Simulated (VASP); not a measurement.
VASP runs on HgO (space group Pnma) share one base input (PBEsol GGA, plane waves, VASP's PBE PAW potentials (set 64)) and change the settings named in each case.

POSCAR:
```
HgO
1
    6.8447130000     0.0000000000     0.0000000000
    0.0000000000     5.6877350000     0.0000000000
    0.0000000000     0.0000000000     3.6646790000
Hg O
4 4
Direct
  0.6150200000   0.7500000000   0.7461600000
  0.3849800000   0.2500000000   0.2538400000
  0.8849800000   0.2500000000   0.2461600000
  0.1150200000   0.7500000000   0.7538400000
  0.8631500000   0.7500000000   0.0824600000
  0.1368500000   0.2500000000   0.9175400000
  0.6368500000   0.2500000000   0.5824600000
  0.3631500000   0.7500000000   0.4175400000
```

### KPOINTS
```
Automatic
0
G
3 3 5
```

INCAR:
```
SYSTEM = HgO
PREC = Accurate; ENCUT = 400; LREAL = .False.
LASPH = .True.
EDIFF = 1E-6; NELM = 100; ALGO = Normal
LMAXMIX = 6
ISMEAR = 0; SIGMA = 0.01
GGA = PS
ISIF = 2
LWAVE = .False.; LCHARG = .False.
```

POTCAR, in this order: Hg O (PBE.64 set). Program: vasp_std.

```
change                                                                                                                                                                                      E(σ→0) (eV/atom)  pressure (GPa)  largest force (eV/Å)
------------------------------------------------------------------------------------------------------------------------------------------------------------------------------------------  ----------------  --------------  --------------------
base run                                                                                                                                                                                             -3.1760           -9.81                 0.617
GGA removed, POTCAR Hg O (LDA.64 set)                                                                                                                                                                -3.5723          -12.98                 0.756
GGA_COMPAT = .FALSE., LNONCOLLINEAR = .TRUE., LSORBIT = .TRUE., MAGMOM = 0.0 0.0 0.0 0.0 0.0 0.0 0.0 0.0 0.0 0.0 0.0 0.0 0.0 0.0 0.0 0.0 0.0 0.0 0.0 0.0 0.0 0.0 0.0 0.0, program vasp_ncl           -3.3062               …                     …
KPOINTS 3×3×4 Γ-centred mesh                                                                                                                                                                         -3.1765           -9.82                 0.613
```

Problem. Some entries are withheld; supply them.

Solution. 
- GGA_COMPAT = .FALSE., LNONCOLLINEAR = .TRUE., LSORBIT = .TRUE., MAGMOM = 0.0 0.0 0.0 0.0 0.0 0.0 0.0 0.0 0.0 0.0 0.0 0.0 0.0 0.0 0.0 0.0 0.0 0.0 0.0 0.0 0.0 0.0 0.0 0.0, program vasp_ncl, pressure (GPa): -10.20
- GGA_COMPAT = .FALSE., LNONCOLLINEAR = .TRUE., LSORBIT = .TRUE., MAGMOM = 0.0 0.0 0.0 0.0 0.0 0.0 0.0 0.0 0.0 0.0 0.0 0.0 0.0 0.0 0.0 0.0 0.0 0.0 0.0 0.0 0.0 0.0 0.0 0.0, program vasp_ncl, largest force (eV/Å): 0.696

Energies of different potentials or functionals have different zeros.  Unless said otherwise, spin-orbit coupling is left out, though it shifts the bands of the heavy elements here. At 400 eV the pressure can carry a Pulay error.

Left out are runs that ran out of time, are held back, or changed the cell or the kind of run, fixed moments of cells without a moment, rows past the twelfth, gaps on odd meshes, pressures of charged cells and columns that move by less than the noise.

The structure comes from a computed database's HgO entry (Pnma); how it stands against other phases isn't given here. The cell was not relaxed at this level, forces remain on its atoms, its lattice was scaled by up to 2.5 %.
